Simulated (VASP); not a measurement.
Output of a VASP run:

File OSZICAR:
```
       N       E                     dE             d eps       ncg     rms          rms(c)
DAV:   1     0.582714634883E+02    0.58271E+02   -0.87878E+03  1128   0.135E+03
DAV:   2    -0.152276458560E+02   -0.73499E+02   -0.66692E+02  1480   0.252E+02
DAV:   3    -0.186320356483E+02   -0.34044E+01   -0.33783E+01  1488   0.480E+01
DAV:   4    -0.187538285792E+02   -0.12179E+00   -0.12173E+00  1488   0.846E+00
DAV:   5    -0.187566712318E+02   -0.28427E-02   -0.28425E-02  1476   0.103E+00    0.307E+01
DAV:   6    -0.148814583322E+02    0.38752E+01   -0.20359E+01  1340   0.321E+01    0.324E+01
DAV:   7    -0.147131980909E+02    0.16826E+00   -0.15444E+00  1416   0.929E+00    0.245E+01
DAV:   8    -0.147104394959E+02    0.27586E-02   -0.34999E-01  1280   0.552E+00    0.990E+00
DAV:   9    -0.146924681857E+02    0.17971E-01   -0.71596E-02  1448   0.211E+00    0.591E-01
DAV:  10    -0.146926586283E+02   -0.19044E-03   -0.87592E-04  1376   0.290E-01    0.540E-01
DAV:  11    -0.146929325962E+02   -0.27397E-03   -0.98146E-04  1336   0.339E-01    0.835E-02
DAV:  12    -0.146929225036E+02    0.10093E-04   -0.11478E-04  1308   0.103E-01    0.150E-01
DAV:  13    -0.146929222534E+02    0.25011E-06   -0.50372E-06  1504   0.229E-02    0.366E-02
DAV:  14    -0.146929221165E+02    0.13693E-06   -0.96082E-07  1404   0.929E-03    0.161E-02
DAV:  15    -0.146929220560E+02    0.60497E-07   -0.54472E-07  1392   0.746E-03
   1 F= -.14692922E+02 E0= -.14692922E+02  d E =0.000000E+00
```

### OUTCAR
```
------------------------ aborting loop because EDIFF is reached ----------------------------------------
  FORCE on cell =-STRESS in cart. coord.  units (eV):
  Direction    XX          YY          ZZ          XY          YZ          ZX
  --------------------------------------------------------------------------------------
  Total       -0.0085998     -0.0085998     -0.0085998      0.0000000      0.0000000     -0.0000000
  in kB       -0.4697166     -0.4697166     -0.4697166      0.0000000      0.0000000     -0.0000000
  external PRESSURE =      -0.4697166 kB  Pullay stress =       0.0000000 kB
  volume of cell :       29.33
      direct lattice vectors                 reciprocal lattice vectors
     0.000000000  2.447807227  2.447807227    -0.204264451  0.204264451  0.204264451
     2.447807227  0.000000000  2.447807227     0.204264451 -0.204264451  0.204264451
     2.447807227  2.447807227  0.000000000     0.204264451  0.204264451 -0.204264451
 POSITION                                       TOTAL-FORCE (eV/Angst)
 -----------------------------------------------------------------------------------
      0.00000      0.00000      0.00000         0.000000      0.000000      0.000000
      2.44781      2.44781      2.44781        -0.000000     -0.000000     -0.000000
 -----------------------------------------------------------------------------------
    total drift:                                0.000000      0.000000      0.000000
  FREE ENERGIE OF THE ION-ELECTRON SYSTEM (eV)
  ---------------------------------------------------
  free  energy   TOTEN  =       -14.6929220560 eV

  energy  without entropy=      -14.6929220560  energy(sigma->0) =      -14.69292206

 total charge

# of ion       s       p       d       f       tot
--------------------------------------------------
    1        2.191   6.527   1.055   0.093   9.866
    2        1.239   2.433   0.000   0.000   3.673
--------------------------------------------------
tot          3.431   8.960   1.055   0.093  13.538
```
(Selected blocks of OUTCAR.)

### POSCAR
```
YN
1
   -0.0000000000     2.4478072266     2.4478072266
    2.4478072266     0.0000000000     2.4478072266
    2.4478072266     2.4478072266     0.0000000000
Y N
1 1
Direct
  0.0000000000   0.0000000000   0.0000000000
  0.5000000000   0.5000000000   0.5000000000
```

Task: Reconstruct the remaining input files.

Result: Several could match; the one computed here: the input of the run itself, optB88-vdW, plane waves, VASP's PBE PAW potentials (set 64).

INCAR:
```
# general
SYSTEM  =YN
PREC    =Accurate
ENCUT   =520   # plane-wave cut-off (eV)
LREAL   =.FALSE.
LASPH   =.TRUE.   # aspherical one-centre terms

# electronic loop
EDIFF   =1E-7   # SCF stop (eV)
NELM    =100   # most electronic steps
ALGO    =Normal
LMAXMIX =4   # l cut-off of mixed one-centre charges

# smearing
ISMEAR  =-5   # tetrahedra, Bloechl

# functional
GGA     =BO
LUSE_VDW=.TRUE.
AGGAC   =0.0
PARAM1  =0.1833333333
PARAM2  =0.22

# ions
ISIF    =2   # forces and stress, cell fixed

# output
LWAVE   =.FALSE.
LCHARG  =.TRUE.
LORBIT  =11   # lm-projected
NEDOS   =601   # DOS grid
```

**KPOINTS**
```
Regular mesh
0
Gamma
 10 10 10
```

POTCAR, in this order: Y_sv N (PBE.64 set). Program: vasp_std.

The compound is YN in the rock salt structure. It was relaxed first.
